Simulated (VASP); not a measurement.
# ZnC2 (I4/mmm) in VASP: notebook

One crystal, ZnC2, is run at these levels: PBE; tasks: single point, relaxation of cell and atoms.

Program: VASP 6.6.1. These are calculated values, not measurements. Logs are shortened: lines on timing, memory, paths and dates and some standing lists are left out, and cuts for length are marked.

### Step 1. Starting point

Symmetry: I4/mmm, No. 139, tetragonal system. Conventional cell: a = 3.359 Å, b = 3.359 Å, c = 5.561 Å, α = 90.00°, β = 90.00°, γ = 90.00°. Zn (site symmetry 4/mmm) has 10 C at 2.24 to 2.44 Å as nearest neighbours. C (site symmetry 4mm) has 1 C at 1.09 Å as nearest neighbours.

The cell comes from a database or a generator and needn't be the stable form of this composition.

### Step 2. Single point, PBE

The input, INCAR:

```
SYSTEM = ZnC2
  ALGO = Normal
  EDIFF = 1E-6
  ENCUT = 520
  GGA = PE
  ISIF = 2
  ISMEAR = 0
  LASPH = .TRUE.
  LCHARG = .TRUE.
  LELF = .TRUE.
  LREAL = .FALSE.
  LVHAR = .TRUE.
  LWAVE = .FALSE.
  NBANDS = 17
  NELM = 80
  PREC = Accurate
  SIGMA = 0.1
```

The input, KPOINTS:

```
k-points
0
G
  8 8 8
  0 0 0
```

The input, POSCAR:

```
ZnC2
1.0
   -1.6795373205      1.6795373205      2.7803697618
    1.6795373205     -1.6795373205      2.7803697618
    1.6795373205      1.6795373205     -2.7803697618
Zn C
1 2
Direct
    0.0000000000      0.0000000000      0.0000000000
    0.5978927200      0.5978927200      0.0000000000
    0.4021072800      0.4021072800      0.0000000000
```

Potentials or basis: VASP PAW PBE potentials, release 64 (Zn, C).

Launch:

```console
cat potpaw_PBE.64/Zn/POTCAR potpaw_PBE.64/C/POTCAR > POTCAR
mpirun -np 1 vasp_std > vasp.out
```

OUTCAR:

```text
SYSTEM = ZnC2
   EDIFF = 1E-6
   ENCUT = 520
   GGA = PE
   ISIF = 2
   ISMEAR = 0
   LASPH = .TRUE.
   LREAL = .FALSE.
   NELM = 80
   PREC = Accurate

 ion  position               nearest neighbor table
   1  0.000  0.000  0.000-   2 2.24   3 2.24   2 2.44   2 2.44   3 2.44   3 2.44   2 2.44   2 2.44
                             3 2.44   3 2.44
   2  0.598  0.598  0.000-   3 1.09   1 2.24   1 2.44   1 2.44   1 2.44   1 2.44
   3  0.402  0.402  0.000-   2 1.09   1 2.24   1 2.44   1 2.44   1 2.44   1 2.44

  LATTYP: Found a body centered tetragonal cell.
 ALAT       =     3.3590746410
 C/A-ratio  =     1.6554379161

  Lattice vectors:

 A1 = (  -1.6795373205,   1.6795373205,   2.7803697618)
 A2 = (   1.6795373205,  -1.6795373205,   2.7803697618)
 A3 = (   1.6795373205,   1.6795373205,  -2.7803697618)

Analysis of symmetry for initial positions (statically):
=====================================================================
 Subroutine PRICEL returns:
 Original cell was already a primitive cell.

 Routine SETGRP: Setting up the symmetry group for a
 body centered tetragonal supercell.

 Subroutine GETGRP returns: Found 16 space group operations
 (whereof 16 operations were pure point group operations)
 out of a pool of 16 trial point group operations.

The static configuration has the point symmetry D_4h.

Analysis of symmetry for dynamics (positions and initial velocities):
=====================================================================
 Subroutine PRICEL returns:
 Original cell was already a primitive cell.

 Routine SETGRP: Setting up the symmetry group for a
 body centered tetragonal supercell.

 Subroutine GETGRP returns: Found 16 space group operations
 (whereof 16 operations were pure point group operations)
 out of a pool of 16 trial point group operations.

The dynamic configuration has the point symmetry D_4h.

 Subroutine INISYM returns: Found 16 space group operations
 (whereof 16 operations are pure point group operations),
 and found     1 'primitive' translations

----------------------------------------------------------------------------------------

                                     Primitive cell

  volume of cell :      31.3720

  direct lattice vectors                    reciprocal lattice vectors
    -1.679537320  1.679537320  2.780369762     0.000000000  0.297701036  0.179832196
     1.679537320 -1.679537320  2.780369762     0.297701036  0.000000000  0.179832196
     1.679537320  1.679537320 -2.780369762     0.297701036  0.297701036  0.000000000

  length of vectors
     3.656794667  3.656794667  3.656794667     0.347800985  0.347800985  0.421012842

  position of ions in fractional coordinates (direct lattice)
     0.000000000  0.000000000  0.000000000
     0.597892720  0.597892720  0.000000000
     0.402107280  0.402107280  0.000000000

  ion indices of the primitive-cell ions
   primitive index   ion index
                 1           1
                 2           2
                 3           3

----------------------------------------------------------------------------------------

 KPOINTS: k-points

Automatic generation of k-mesh.
 Grid dimensions read from file:
 generate k-points for:    8    8    8

 Generating k-lattice:

  Cartesian coordinates                     Fractional coordinates (reciprocal lattice)
     0.000000000  0.037212629  0.022479025     0.125000000 -0.000000000  0.000000000
     0.037212629  0.000000000  0.022479025    -0.000000000  0.125000000  0.000000000
     0.037212629  0.037212629  0.000000000     0.000000000  0.000000000  0.125000000

  Length of vectors
     0.043475123  0.043475123  0.052626605

  Shift w.r.t. Gamma in fractional coordinates (k-lattice)
     0.000000000  0.000000000  0.000000000

 Subroutine IBZKPT returns following result:
 ===========================================

 Found     59 irreducible k-points:

 Following reciprocal coordinates:
            Coordinates               Weight
  0.000000  0.000000  0.000000      1.000000
  0.125000  0.000000  0.000000      8.000000
  0.250000  0.000000  0.000000      8.000000
  0.375000  0.000000 -0.000000      8.000000
  0.500000  0.000000  0.000000      4.000000
  0.125000  0.125000  0.000000      8.000000
[... 16 lines left out ...]
  0.250000  0.125000  0.125000     16.000000
  0.375000  0.125000  0.125000      8.000000
 [... further k-points ...]
   k-points           NKPTS =     59   k-points in BZ     NKDIM =     59   number of bands    NBANDS=     17
   number of dos      NEDOS =    301   number of ions     NIONS =      3
   total plane-waves  NPLWV =  21952
   dimension x,y,z NGX =    28 NGY =   28 NGZ =   28
   dimension x,y,z NGXF=    56 NGYF=   56 NGZF=   56
   ions per type =               1   2
   NGX,Y,Z   is equivalent  to a cutoff of  12.73, 12.73, 12.73 a.u.
   NGXF,Y,Z  is equivalent  to a cutoff of  25.46, 25.46, 25.46 a.u.
 SYSTEM =  ZnC2
   PREC   = accura    normal or accurate (medium, high low for compatibility)
   ISTART =      0    job   : 0-new  1-cont  2-samecut
   ICHARG =      2    charge: 1-file 2-atom 10-const
   ISPIN  =      1    spin polarized calculation?
   LNONCOLLINEAR =      F non collinear calculations
   LSORBIT =      F    spin-orbit coupling
   LASPH  =      T    aspherical Exc in radial PAW
   ENCUT  =  520.0 eV  38.22 Ry    6.18 a.u.   6.80  6.80  6.80*2*pi/ulx,y,z
   NELM   =     80;   NELMIN=  2; NELMDL= -5     # of ELM steps
   EDIFF  = 0.1E-05   stopping-criterion for ELM
   LREAL  =      F    real-space projection
   EDIFFG = 0.1E-04   stopping-criterion for IOM
   NSW    =      0    number of steps for IOM
   IBRION =     -1    ionic relax: 0-MD 1-quasi-New 2-CG
   NFREE  =      0    steps in history (QN), initial steepest desc. (CG)
   ISIF   =      2    stress and relaxation
   ISYM   =      2    0-nonsym 1-usesym 2-fastsym
   POTIM  = 0.5000    time-step for ionic-motion
   TEBEG  =    0.0;   TEEND  =   0.0 temperature during run
   PSTRESS=    0.0 pullay stress
   NELECT =      20.0000    total number of electrons
   NUPDOWN=      -1.0000    fix difference up-down
   EMIN   =  10.00;   EMAX   =-10.00  energy-range for DOS
   EFERMI =   0.00;   METHOD = LEGACY
   ISMEAR =     0;   SIGMA  =   0.10  broadening in eV -4-tet -1-fermi 0-gaus
   EFERMI_NEDOS =   21; number of points for ismear=-14 and -15
   IALGO  =     38    algorithm
   IMIX   =      4    mixing-type and parameters
     AMIX     =   0.40;   BMIX     =  1.00
     AMIX_MAG =   1.60;   BMIX_MAG =  1.00
  volume/ion in A,a.u.               =      10.46        70.57
  Fermi-wavevector in a.u.,A,eV,Ry     =   1.408978  2.662582 27.010544  1.985219
  Thomas-Fermi vector in A             =   2.531081
   LORBIT       =      0    0 simple, 1 ext, 2 COOP (PROOUT), +10 PAW based schemes
   GGA     = PE    functional components
   LHFCALC =     F    Hartree Fock is set to
   AEXX    =    0.0000 exact exchange contribution
   IVDW    =     0    specifies the selected vdW correction
   LEPSILON=     F    determine dielectric tensor
   LRPA    =     F    only Hartree local field effects (RPA)
 non-spin polarized calculation
 Gauss-broadening in eV      SIGMA  =   0.10
  energy-cutoff  :      520.00
  volume of cell :       31.37
 maximum number of plane-waves:       861
   NGX = 13   NGY = 13   NGZ = 13

 number of electron      19.9999999 magnetization

 Free energy of the ion-electron system (eV)
  ---------------------------------------------------
  ext. energy  EPLUGINS =         0.00000000
  ---------------------------------------------------
  free energy    TOTEN  =       -14.20221389 eV

  energy without entropy =      -14.20221389  energy(sigma->0) =      -14.20221389

 E-fermi :   3.8697     XC(G=0): -11.2908

 val. band max:        3.4651622797   @ k =   0.5000   0.5000   0.3750
 cond. band min:       4.2814897773   @ k =  -0.3750  -0.3750   0.3750
 fundamental gap:      0.8163274976
 Fermi energy:         3.8696608241

 k-point     1 :       0.0000    0.0000    0.0000
  band No.  band energies     occupation
      1     -12.9953      2.00000
      2      -3.8603      2.00000
      3      -3.2357      2.00000
      4      -3.0716      2.00000
      5      -3.0583      2.00000
      6      -3.0583      2.00000
[... 9 lines left out ...]
     16      15.7712      0.00000
     17      15.7712      0.00000

 k-point     2 :       0.1250    0.0000    0.0000
  band No.  band energies     occupation
      1     -12.8796      2.00000
      2      -3.8907      2.00000
      3      -3.2523      2.00000
      4      -3.1830      2.00000
      5      -3.0851      2.00000
      6      -3.0343      2.00000
[... 9 lines left out ...]
     16      14.8489      0.00000
     17      15.8549      0.00000

 k-point     3 :       0.2500    0.0000    0.0000
  band No.  band energies     occupation
      1     -12.5781      2.00000
      2      -4.1456      2.00000
      3      -3.4253      2.00000
      4      -3.4238      2.00000
      5      -3.0591      2.00000
      6      -2.9743      2.00000
[... 9 lines left out ...]
     16      15.1504      0.00000
     17      16.5653      0.00000

 k-point     4 :       0.3750    0.0000   -0.0000
  band No.  band energies     occupation
      1     -12.2367      2.00000
      2      -4.6962      2.00000
      3      -3.6380      2.00000
      4      -3.6076      2.00000
      5      -2.9577      2.00000
      6      -2.9139      2.00000
[... 9 lines left out ...]
     16      16.3086      0.00000
     17      18.0719      0.00000
[... 343 lines left out ...]
      1     -12.3388      2.00000
      2      -4.2326      2.00000
      3      -3.5597      2.00000
      4      -3.2847      2.00000
      5      -3.0769      2.00000
      6      -2.9312      2.00000
[... 9 lines left out ...]
     16      16.3693      0.00000
     17      19.2845      0.00000

 k-point    23 :       0.2500    0.1250    0.1250
  band No.  band energies     occupation
      1     -12.0861      2.00000
      2      -4.3603      2.00000
      3      -3.5819      2.00000
      4      -3.3887      2.00000
      5      -3.0157      2.00000
      6      -2.8905      2.00000
[... 9 lines left out ...]
     16      17.4065      0.00000
     17      19.1700      0.00000

 k-point    24 :       0.3750    0.1250    0.1250
  band No.  band energies     occupation
      1     -11.9747      2.00000
      2      -4.3827      2.00000
      3      -3.5745      2.00000
      4      -3.5000      2.00000
      5      -2.9561      2.00000
      6      -2.9292      2.00000
[... 9 lines left out ...]
     16      17.4046      0.00000
     17      18.9696      0.00000

 [... further k-points ...]

------------------------ aborting loop because EDIFF is reached ----------------------------------------

  FORCE on cell =-STRESS in cart. coord.  units (eV):
  Direction    XX          YY          ZZ          XY          YZ          ZX
  --------------------------------------------------------------------------------------
  -------------------------------------------------------------------------------------
  Total        3.0418168      3.0418168     20.9064273      0.0000000      0.0000000      0.0000000
  in kB      155.3466062    155.3466062   1067.6982727      0.0000000      0.0000000      0.0000000
  external PRESSURE =     459.4638284 kB  Pullay stress =       0.0000000 kB

 VOLUME and BASIS-vectors are now :
 -----------------------------------------------------------------------------
  energy-cutoff  :      520.00
  volume of cell :       31.37
      direct lattice vectors                 reciprocal lattice vectors
    -1.679537320  1.679537320  2.780369762     0.000000000  0.297701036  0.179832196
     1.679537320 -1.679537320  2.780369762     0.297701036  0.000000000  0.179832196
     1.679537320  1.679537320 -2.780369762     0.297701036  0.297701036  0.000000000

 POSITION                                       TOTAL-FORCE (eV/Angst)
 -----------------------------------------------------------------------------------
      0.00000      0.00000      0.00000         0.000000      0.000000     -0.000000
      0.00000      0.00000      3.32473        -0.000000     -0.000000     23.309772
      0.00000      0.00000      2.23601         0.000000      0.000000    -23.309772
 -----------------------------------------------------------------------------------
    total drift:                               -0.000000     -0.000000      0.000000

  FREE ENERGIE OF THE ION-ELECTRON SYSTEM (eV)
  ---------------------------------------------------
  free  energy   TOTEN  =       -14.2022138940 eV

  energy  without entropy=      -14.2022138939  energy(sigma->0) =      -14.20221389
```

It took 14 s on 1 thread of Intel Xeon 6975P-C (Granite Rapids), shared host; peak memory 0.16 GiB.

What came out:

```
Free energy            : -14.2022 eV
Pressure               : 45.9 GPa
Largest force          : 23.310 eV/Å
Band gap on the k mesh : 0.82 eV, indirect (least direct gap 1.14 eV)
```

Forces on the atoms (eV/Å):
```
Zn    0.000   0.000   0.000
C     0.000   0.000  23.310
C     0.000   0.000 -23.310
```

Stress tensor (GPa, compression positive):
```
 15.53   0.00   0.00
  0.00  15.53   0.00
  0.00   0.00 106.77
```

Levels at points of the mesh, in eV from the valence-band top:
```csv
k point,band 7,band 8,band 9,band 10,band 11,band 12,band 13,band 14
"(0.00, 0.00, 0.00)",-5.24,-3.19,-3.19,-2.17,5.15,5.15,6.42,8.64
"(0.50, 0.00, 0.00)",-5.94,-3.75,-2.37,-2.06,4.92,5.64,6.06,6.11
"(0.50, 0.50, 0.00)",-6.24,-4.76,-4.46,-3.28,2.40,4.11,8.39,9.73
"(0.50, 0.50, 0.50)",-6.30,-4.48,-4.48,-0.53,0.87,7.37,8.78,8.78
```

Caveat: the pressure on the cell as given is tens of GPa; the standard files for N, O and F lose accuracy on very short bonds; forces of over 1 eV/Å show positions far from the minimum, so gaps and moduli don't describe the material at rest.

### Step 3. Single point, PBE

This run uses another cell than the first one, of 15.01 Å³/atom, 1.435 times its volume.

The input, INCAR:

```
  PREC = Accurate
  ENCUT = 520
  EDIFF = 1E-6
  ISMEAR = 0
  SIGMA = 0.1
  LREAL = False
  LASPH = True
  NELM = 60
  ALGO = Normal
  ISIF = 2
  LWAVE = False
  LCHARG = True
  GGA = PE
  LELF = True
  LVHAR = True
  NBANDS = 17
```

The input, KPOINTS:

```
Automatic mesh
0
Gamma
  8 8 8
```

The input, POSCAR:

```
ZnC2
1.0
   -2.1139906330      2.1139906330      2.5183854142
    2.1139906330     -2.1139906330      2.5183854142
    2.1139906330      2.1139906330     -2.5183854142
Zn C
1 2
Direct
    0.0000000000      0.0000000000      0.0000000000
    0.6231737840      0.6231737840      0.0000000000
    0.3768262160      0.3768262160      0.0000000000
```

Potentials or basis: VASP PAW PBE potentials, release 64 (Zn, C).

Launch:

```console
cat potpaw_PBE.64/Zn/POTCAR potpaw_PBE.64/C/POTCAR > POTCAR
mpirun -np 1 vasp_std > vasp.out
```

Run time: 20 s. Hardware: 1 thread of Intel Xeon 6975P-C (Granite Rapids), shared host; peak memory 0.19 GiB.

Results (log left out):

```
Free energy            : -16.8490 eV
Pressure               : 0.6 GPa
Largest force          : 0.013 eV/Å
Band gap on the k mesh : 3.70 eV, indirect (least direct gap 4.00 eV)
```

Forces on the atoms (eV/Å):
```
Zn   0.000  0.000  0.000
C    0.000  0.000  0.013
C    0.000  0.000 -0.013
```

Stress tensor (GPa, compression positive):
```
0.43 0.00 0.00
0.00 0.43 0.00
0.00 0.00 0.86
```

Levels at points of the mesh, in eV from the valence-band top:
| k point | band 6 | band 7 | band 8 | band 9 | band 10 | band 11 | band 12 | band 13 | band 14 | band 15 |
| --- | --- | --- | --- | --- | --- | --- | --- | --- | --- | --- |
| (0.00, 0.00, 0.00) | -5.17 | -3.41 | -3.39 | -0.21 | -0.21 | 5.48 | 5.48 | 7.86 | 9.07 | 9.07 |
| (0.50, 0.00, 0.00) | -5.13 | -3.95 | -2.06 | -0.51 | -0.30 | 3.70 | 4.48 | 6.83 | 9.38 | 11.16 |
| (0.50, 0.50, 0.00) | -5.14 | -4.29 | -3.05 | -2.52 | -0.34 | 4.37 | 7.87 | 7.90 | 8.25 | 8.34 |
| (0.50, 0.50, 0.50) | -5.15 | -5.14 | -2.00 | -2.00 | -1.91 | 5.79 | 7.58 | 7.94 | 7.94 | 9.90 |

Caveat: the standard files for N, O and F lose accuracy on very short bonds. A k mesh can miss the band edges.

(Continued in part 2 of 2.)
